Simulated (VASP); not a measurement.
# MnO2 (Pyrolusite): structure and properties in VASP, part 3 of 16

Wanted: the relaxed cell of MnO2 (Pyrolusite) and its properties. The start is a cell from a database of measured crystal structures.

VASP 6.6.1, plane waves and PAW; the level of theory is named at each step.

So far, gap on the k-mesh (eV): step 2 (magnetic order: ferromagnetic) 0.127.

**3. Magnetic order: antiferromagnetic within the cell**

This step: r2SCAN with rVV10, spin-polarised from an antiferromagnetic start; plane waves and PAW (Mn_pv, O) (VASP 6.6.1).

Next, a pattern with opposite moments.

The input, INCAR:

```
SYSTEM = MnO2
PREC = Accurate
ENCUT = 520
EDIFF = 1E-06
NELM = 100
ISMEAR = 0
SIGMA = 0.05
LREAL = .FALSE.
ALGO = Normal
METAGGA = R2SCAN
LUSE_VDW = .TRUE.
IVDW_NL = 2
BPARAM = 11.95
CPARAM = 0.0093
LASPH = .TRUE.
NBANDS = 34
ISPIN = 2
MAGMOM = 4 -4 0 0 0 0
LMAXMIX = 4
LORBIT = 11
LWAVE = .FALSE.
LCHARG = .FALSE.
KPAR = 8
ISIF = 2
```

The input, POSCAR:

```
MnO2
1.0
    4.3983000000      0.0000000000      0.0000000000
    0.0000000000      4.3983000000      0.0000000000
    0.0000000000      0.0000000000      2.8730000000
Mn O
2 4
Direct
    0.0000000000      0.0000000000      0.0000000000
    0.5000000000      0.5000000000      0.5000000000
    0.3051500000      0.3051500000      0.0000000000
    0.1948500000      0.8051500000      0.5000000000
    0.6948500000      0.6948500000      0.0000000000
    0.8051500000      0.1948500000      0.5000000000
```

The input, KPOINTS:

```
Automatic mesh
0
Gamma
5 5 8
0 0 0
```

PAW data sets: Mn_pv and O (PBE family, release 64).

The run is started by

```
mpirun -np 8 vasp_std
```

Log:

```text
[banner, memory and clock lines left out]
running    8 mpi-ranks, on    1 nodes
 distrk:  each k-point on    1 cores,    8 groups
 distr:  one band on    1 cores,    1 groups

 POSCAR found type information on POSCAR MnO
 POSCAR found :  2 types and       6 ions
 [... a notice as in an earlier step ...]

 [... a notice as in an earlier step ...]

 [... a notice as in an earlier step ...]

 LDA part: xc-table for (None), standard interpolation
 POSCAR, INCAR and KPOINTS ok, starting setup
 FFT: planning ... GRIDC
 FFT: planning ... GRID_SOFT
 FFT: planning ... GRID
 WAVECAR not read
 entering main loop
       N       E                     dE             d eps       ncg     rms          rms(c)
Total rVV10 correction in eV:      1.2169826    50.7297694
Total rVV10 correction in eV:      1.2169826    50.7297694
Total rVV10 correction in eV:      1.2169826    50.7297694
Total rVV10 correction in eV:      1.2169826    50.7297694
Total rVV10 correction in eV:      1.2169826    50.7297694
Total rVV10 correction in eV:      1.2169826    50.7297694
Total rVV10 correction in eV:      1.2169826    50.7297694
Total rVV10 correction in eV:      1.2169826    50.7297694
DAV:   1     0.631070158656E+03    0.63107E+03   -0.28385E+04  4144   0.182E+03
DAV:   2    -0.275348437903E+02   -0.65861E+03   -0.60759E+03  4422   0.530E+02
DAV:   3    -0.916369412503E+02   -0.64102E+02   -0.62703E+02  4312   0.176E+02
DAV:   4    -0.932330854657E+02   -0.15961E+01   -0.15889E+01  4504   0.276E+01
DAV:   5    -0.932535754789E+02   -0.20490E-01   -0.20481E-01  4506   0.339E+00    0.465E+01
Total rVV10 correction in eV:      1.2510933    50.7297652
Total rVV10 correction in eV:      1.2510933    50.7297652
Total rVV10 correction in eV:      1.2510933    50.7297652
Total rVV10 correction in eV:      1.2510933    50.7297652
Total rVV10 correction in eV:      1.2510933    50.7297652
Total rVV10 correction in eV:      1.2510933    50.7297652
Total rVV10 correction in eV:      1.2510933    50.7297652
Total rVV10 correction in eV:      1.2510933    50.7297652
DAV:   6    -0.675263961394E+02    0.25727E+02   -0.74709E+01  4566   0.107E+02    0.406E+01
Total rVV10 correction in eV:      1.2587521    50.7297667
Total rVV10 correction in eV:      1.2587521    50.7297667
Total rVV10 correction in eV:      1.2587521    50.7297667
Total rVV10 correction in eV:      1.2587521    50.7297667
Total rVV10 correction in eV:      1.2587521    50.7297667
Total rVV10 correction in eV:      1.2587521    50.7297667
Total rVV10 correction in eV:      1.2587521    50.7297667
Total rVV10 correction in eV:      1.2587521    50.7297667
DAV:   7    -0.658471891618E+02    0.16792E+01   -0.43689E+01  4132   0.911E+01    0.194E+01
Total rVV10 correction in eV:      1.2682991    50.7297656
Total rVV10 correction in eV:      1.2682991    50.7297656
Total rVV10 correction in eV:      1.2682991    50.7297656
Total rVV10 correction in eV:      1.2682991    50.7297656
Total rVV10 correction in eV:      1.2682991    50.7297656
Total rVV10 correction in eV:      1.2682991    50.7297656
Total rVV10 correction in eV:      1.2682991    50.7297656
Total rVV10 correction in eV:      1.2682991    50.7297656
DAV:   8    -0.642290522052E+02    0.16181E+01   -0.42436E+00  4238   0.234E+01    0.830E+00
Total rVV10 correction in eV:      1.2818164    50.7297657
Total rVV10 correction in eV:      1.2818164    50.7297657
Total rVV10 correction in eV:      1.2818164    50.7297657
Total rVV10 correction in eV:      1.2818164    50.7297657
Total rVV10 correction in eV:      1.2818164    50.7297657
Total rVV10 correction in eV:      1.2818164    50.7297657
Total rVV10 correction in eV:      1.2818164    50.7297657
Total rVV10 correction in eV:      1.2818164    50.7297657
DAV:   9    -0.641980151477E+02    0.31037E-01   -0.10289E+00  4752   0.139E+01    0.409E+00
Total rVV10 correction in eV:      1.2851220    50.7297658
Total rVV10 correction in eV:      1.2851220    50.7297658
Total rVV10 correction in eV:      1.2851220    50.7297658
Total rVV10 correction in eV:      1.2851220    50.7297658
Total rVV10 correction in eV:      1.2851220    50.7297658
Total rVV10 correction in eV:      1.2851220    50.7297658
Total rVV10 correction in eV:      1.2851220    50.7297658
Total rVV10 correction in eV:      1.2851220    50.7297658
DAV:  10    -0.642318751886E+02   -0.33860E-01   -0.28644E-01  4260   0.415E+00    0.188E+00
Total rVV10 correction in eV:      1.2848668    50.7297658
Total rVV10 correction in eV:      1.2848668    50.7297658
Total rVV10 correction in eV:      1.2848668    50.7297658
Total rVV10 correction in eV:      1.2848668    50.7297658
Total rVV10 correction in eV:      1.2848668    50.7297658
Total rVV10 correction in eV:      1.2848668    50.7297658
Total rVV10 correction in eV:      1.2848668    50.7297658
Total rVV10 correction in eV:      1.2848668    50.7297658
DAV:  11    -0.642210201925E+02    0.10855E-01   -0.30354E-02  4384   0.158E+00    0.713E-01
Total rVV10 correction in eV:      1.2849273    50.7297658
Total rVV10 correction in eV:      1.2849273    50.7297658
Total rVV10 correction in eV:      1.2849273    50.7297658
Total rVV10 correction in eV:      1.2849273    50.7297658
Total rVV10 correction in eV:      1.2849273    50.7297658
Total rVV10 correction in eV:      1.2849273    50.7297658
Total rVV10 correction in eV:      1.2849273    50.7297658
Total rVV10 correction in eV:      1.2849273    50.7297658
DAV:  12    -0.642216509284E+02   -0.63074E-03   -0.43449E-03  4280   0.477E-01    0.295E-01
Total rVV10 correction in eV:      1.2848843    50.7297658
Total rVV10 correction in eV:      1.2848843    50.7297658
Total rVV10 correction in eV:      1.2848843    50.7297658
Total rVV10 correction in eV:      1.2848843    50.7297658
Total rVV10 correction in eV:      1.2848843    50.7297658
Total rVV10 correction in eV:      1.2848843    50.7297658
Total rVV10 correction in eV:      1.2848843    50.7297658
Total rVV10 correction in eV:      1.2848843    50.7297658
DAV:  13    -0.642211526010E+02    0.49833E-03   -0.52491E-04  4698   0.491E-01    0.118E-01
Total rVV10 correction in eV:      1.2852594    50.7297658
Total rVV10 correction in eV:      1.2852594    50.7297658
Total rVV10 correction in eV:      1.2852594    50.7297658
Total rVV10 correction in eV:      1.2852594    50.7297658
Total rVV10 correction in eV:      1.2852594    50.7297658
Total rVV10 correction in eV:      1.2852594    50.7297658
Total rVV10 correction in eV:      1.2852594    50.7297658
Total rVV10 correction in eV:      1.2852594    50.7297658
DAV:  14    -0.642211432434E+02    0.93576E-05   -0.29729E-04  4308   0.181E-01    0.711E-02
Total rVV10 correction in eV:      1.2852254    50.7297658
Total rVV10 correction in eV:      1.2852254    50.7297658
Total rVV10 correction in eV:      1.2852254    50.7297658
Total rVV10 correction in eV:      1.2852254    50.7297658
Total rVV10 correction in eV:      1.2852254    50.7297658
Total rVV10 correction in eV:      1.2852254    50.7297658
Total rVV10 correction in eV:      1.2852254    50.7297658
Total rVV10 correction in eV:      1.2852254    50.7297658
DAV:  15    -0.642211732114E+02   -0.29968E-04   -0.32300E-05  4302   0.658E-02    0.204E-02
Total rVV10 correction in eV:      1.2851552    50.7297658
Total rVV10 correction in eV:      1.2851552    50.7297658
Total rVV10 correction in eV:      1.2851552    50.7297658
Total rVV10 correction in eV:      1.2851552    50.7297658
Total rVV10 correction in eV:      1.2851552    50.7297658
Total rVV10 correction in eV:      1.2851552    50.7297658
Total rVV10 correction in eV:      1.2851552    50.7297658
Total rVV10 correction in eV:      1.2851552    50.7297658
DAV:  16    -0.642211823150E+02   -0.91036E-05   -0.11659E-05  4262   0.239E-02    0.975E-03
Total rVV10 correction in eV:      1.2851490    50.7297658
Total rVV10 correction in eV:      1.2851490    50.7297658
Total rVV10 correction in eV:      1.2851490    50.7297658
Total rVV10 correction in eV:      1.2851490    50.7297658
Total rVV10 correction in eV:      1.2851490    50.7297658
Total rVV10 correction in eV:      1.2851490    50.7297658
Total rVV10 correction in eV:      1.2851490    50.7297658
Total rVV10 correction in eV:      1.2851490    50.7297658
DAV:  17    -0.642211738287E+02    0.84863E-05   -0.15085E-06  3088   0.156E-02    0.494E-03
Total rVV10 correction in eV:      1.2851455    50.7297658
Total rVV10 correction in eV:      1.2851455    50.7297658
Total rVV10 correction in eV:      1.2851455    50.7297658
Total rVV10 correction in eV:      1.2851455    50.7297658
Total rVV10 correction in eV:      1.2851455    50.7297658
Total rVV10 correction in eV:      1.2851455    50.7297658
Total rVV10 correction in eV:      1.2851455    50.7297658
Total rVV10 correction in eV:      1.2851455    50.7297658
DAV:  18    -0.642211733436E+02    0.48515E-06   -0.29441E-07  2178   0.759E-03
Total rVV10 correction in eV:      1.2851456    50.7297658
Total rVV10 correction in eV:      1.2851456    50.7297658
Total rVV10 correction in eV:      1.2851456    50.7297658
Total rVV10 correction in eV:      1.2851456    50.7297658
Total rVV10 correction in eV:      1.2851456    50.7297658
Total rVV10 correction in eV:      1.2851456    50.7297658
Total rVV10 correction in eV:      1.2851456    50.7297658
Total rVV10 correction in eV:      1.2851456    50.7297658
Total rVV10 correction in eV:      1.2851436    50.7297658
Total rVV10 correction in eV:      1.2851436    50.7297658
Total rVV10 correction in eV:      1.2851436    50.7297658
Total rVV10 correction in eV:      1.2851436    50.7297658
Total rVV10 correction in eV:      1.2851436    50.7297658
Total rVV10 correction in eV:      1.2851436    50.7297658
Total rVV10 correction in eV:      1.2851436    50.7297658
Total rVV10 correction in eV:      1.2851436    50.7297658
   1 F= -.64221173E+02 E0= -.64221173E+02  d E =-.284654E-09  mag=     0.0000
```

Elapsed: 75 s, on 8 MPI ranks of Intel Xeon Platinum 8488C (Sapphire Rapids), shared host; peak memory 3.2 GiB; 9.6 min of CPU time.

From OUTCAR (step 3):

```text
 Found     30 irreducible k-points:

   k-points           NKPTS =     30   k-points in BZ     NKDIM =     30   number of bands    NBANDS=     34

   NELECT =      50.0000    total number of electrons

 E-fermi :   4.9717

 spin component 1
 k-point     1 :       0.0000    0.0000    0.0000
  band No.  band energies     occupation
    ...
     21       2.8635      1.00000
     22       3.3725      1.00000
     23       3.9117      1.00000
     24       3.9951      1.00000
     25       4.5775      1.00000
     26       5.1579      0.00000
     27       5.9492      0.00000
     28       6.6102      0.00000
     29       7.5972      0.00000
     30       8.5569      0.00000
    ...

 k-point     2 :       0.2000    0.0000    0.0000
  band No.  band energies     occupation
    ...
     21       2.5987      1.00000
     22       3.2981      1.00000
     23       3.5098      1.00000
     24       3.7979      1.00000
     25       4.4074      1.00000
     26       5.8858      0.00000
     27       6.2225      0.00000
     28       6.7650      0.00000
     29       7.5642      0.00000
     30       8.3721      0.00000
    ...

 k-point     3 :       0.4000    0.0000    0.0000
  band No.  band energies     occupation
    ...
     21       2.5174      1.00000
     22       3.2910      1.00000
     23       3.4189      1.00000
     24       3.6494      1.00000
     25       4.0845      1.00000
     26       6.4671      0.00000
     27       6.7353      0.00000
     28       7.3468      0.00000
     29       7.5106      0.00000
     30       7.9635      0.00000
    ...

 k-point     4 :       0.2000    0.2000    0.0000
  band No.  band energies     occupation
    ...
     21       2.3506      1.00000
     22       2.6327      1.00000
     23       3.5136      1.00000
     24       4.0408      1.00000
     25       4.5056      1.00000
     26       5.9440      0.00000
     27       6.4388      0.00000
     28       6.7174      0.00000
     29       7.5971      0.00000
     30       8.5529      0.00000
    ...

  Total       -1.2141556     -1.2141556     -1.1703417      0.0000000      0.0000000      0.0000000
  in kB      -35.0009306    -35.0009306    -33.7378930      0.0000000      0.0000000      0.0000000
  external PRESSURE =     -34.5799181 kB  Pullay stress =       0.0000000 kB

 POSITION                                       TOTAL-FORCE (eV/Angst)
 -----------------------------------------------------------------------------------
      0.00000      0.00000      0.00000         0.000000     -0.000000      0.000000
      2.19915      2.19915      1.43650         0.000000     -0.000000      0.000000
      1.34214      1.34214      0.00000        -0.040541     -0.040541      0.000000
      0.85701      3.54129      1.43650         0.040541     -0.040541      0.000000
      3.05616      3.05616      0.00000         0.040541      0.040541      0.000000
      3.54129      0.85701      1.43650        -0.040541      0.040541      0.000000
 -----------------------------------------------------------------------------------
    total drift:                                0.000000      0.000000      0.000000

  FREE ENERGIE OF THE ION-ELECTRON SYSTEM (eV)
  ---------------------------------------------------
  free  energy   TOTEN  =       -64.2211733436 eV

  energy  without entropy=      -64.2211733433  energy(sigma->0) =      -64.22117334

 total charge
# of ion       s       p       d       tot
------------------------------------------
    1        0.381   6.467   4.832  11.679
    2        0.381   6.467   4.832  11.679
    3        1.573   3.493   0.000   5.065
    4        1.573   3.493   0.000   5.065
    5        1.573   3.493   0.000   5.065
    6        1.573   3.493   0.000   5.065
--------------------------------------------------
tot          7.053  26.904   9.663  43.620

 magnetization (x)
# of ion       s       p       d       tot
------------------------------------------
    1        0.011   0.023   2.677   2.711
    2       -0.011  -0.023  -2.677  -2.711
    3       -0.002  -0.043   0.000  -0.044
    4        0.002   0.043   0.000   0.044
    5       -0.002  -0.043   0.000  -0.044
    6        0.002   0.043   0.000   0.044
--------------------------------------------------
tot          0.000   0.000   0.000   0.000

[... 8 parts as in an earlier step ...]

[... 7 further parts left out ...]
```

At this level the cell is under a tension of 3.5 GPa, so at these settings it is away from equilibrium.

Numbers from this step:

| Quantity | Value |
| --- | --- |
| bands | 34 |
| free energy (TOTEN) | -64.2212 eV |
| Fermi energy | 4.972 eV |
| pressure | -3.458 GPa |
| valence top at k | 0.4, 0.4, 0 |
| least direct gap on the k-mesh, within one spin | 0.5313 eV |
| gap on the k-mesh | 0.3762 eV |

Spin moment in the PAW sphere by atom:

```csv
atom,spin moment in the PAW sphere (μB)
Mn1,2.71
Mn2,-2.71
O3,-0.04
O4,0.04
O5,-0.04
O6,0.04
```

The energy lies -17.6 meV an atom from the first pattern. The run ends antiferromagnetic with a largest moment of 2.71 μB, and the mesh shows a gap of 0.38 eV.

(Part 3 of 16 ends here.)

[Lines on the potential files, build, host, timing and source positions are cut from VASP's logs without a mark.]

[Logs are printed without paths, hosts, clocks, repeated set-up lines and the standing remarks that a program may print on its own settings, such as how far it seeks lower states.]

[Hosts, paths, dates, database ids (printed as entryN), source tags and the programs' standing remarks are cut or masked in the printed files.]

[A measured line is paired with the nearest computed mode of its activity, which favours agreement.]

[In band tables of VASP the shares of atoms and orbitals are scaled to a sum of 1 inside the atoms' spheres.]
